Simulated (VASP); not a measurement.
# linear Pd chain, spacing 3.025 A: energy above the free run against moment of the cell, fitted and tested on a withheld row

System: linear Pd chain, spacing 3.025 A, 1 Pd in the cell. Cell as run: a = 12.000, b = 12.000, c = 3.025 Å, angles 90.0, 90.0, 90.0°, 1 atoms.

Method: fixed spin moments, PBE; plane waves and PAW (VASP 6.6.1).

Computed values, one withheld:

```csv
moment of the cell (μB),energy above the free run (meV/magnetic atom)
0,?
0.17,23.7
0.34,19.6
0.51,10.2
0.69,0.5
0.86,7.7
1.03,42.1
1.2,113.1
```

Q: Choose a law, fit it, and give the withheld energy above the free run (moment of the cell = 0 μB).

**Law.** Time reversal makes the energy at fixed moment even in the moment, so it is expanded as a Landau series in M². In symbols, E = c0 + c2 M² + c4 M⁴ + c6 M⁶, with energy above the free run in meV/magnetic atom.

**Fit.** Least squares on 7 rows gives c0 = 28.564, c2 = -103.866, c4 = 95.793 and c6 = 12.014.

```csv
moment of the cell (μB),computed,fit,computed − fit
0.17,23.7,25.64,-1.94
0.34,19.6,17.86,1.74
0.51,10.2,8.24,1.96
0.69,0.5,2.12,-1.62
0.86,7.7,9.00,-1.30
1.03,42.1,40.53,1.57
1.2,113.1,113.51,-0.41
```

The fit has a minimum at M = 0.704 μB. 

**Prediction.** At moment of the cell = 0 μB the law predicts 28.56 meV/magnetic atom. The computed value is 38.1 meV/magnetic atom, 9.54 above the prediction (33.4 % of it). The row lies beyond the fitted rows, so this is an extrapolation. The miss is 6 times the rms residual of the fit, 1.59.

So the prediction fails: the law follows the fitted rows but not this one.

Wall times in the study that this comes from, which may hold more runs than are used here (VASP, PBE, spin-polarised, Pd, 1 atom, k-mesh 1×1×20, cutoff 350 eV), all on 2 MPI ranks of Intel Xeon 6975P-C (Granite Rapids), shared host:

| run | runs | wall time |
| --- | --- | --- |
| SCF and DOS | 1 | 13 s |
| SCF | 8 | 13 to 32 s each |

[Lines on the potential files, build, host, timing and source positions are cut from VASP's logs without a mark.]

[Logs are printed without paths, hosts, clocks, repeated set-up lines and the standing remarks that a program may print on its own settings, such as how far it seeks lower states.]

[Hosts, paths, dates, database ids (printed as entryN), source tags and the programs' standing remarks are cut or masked in the printed files.]

[Runs that stopped without an error message from VASP are left out.]

[In band tables of VASP the shares of atoms and orbitals are scaled to a sum of 1 inside the atoms' spheres.]
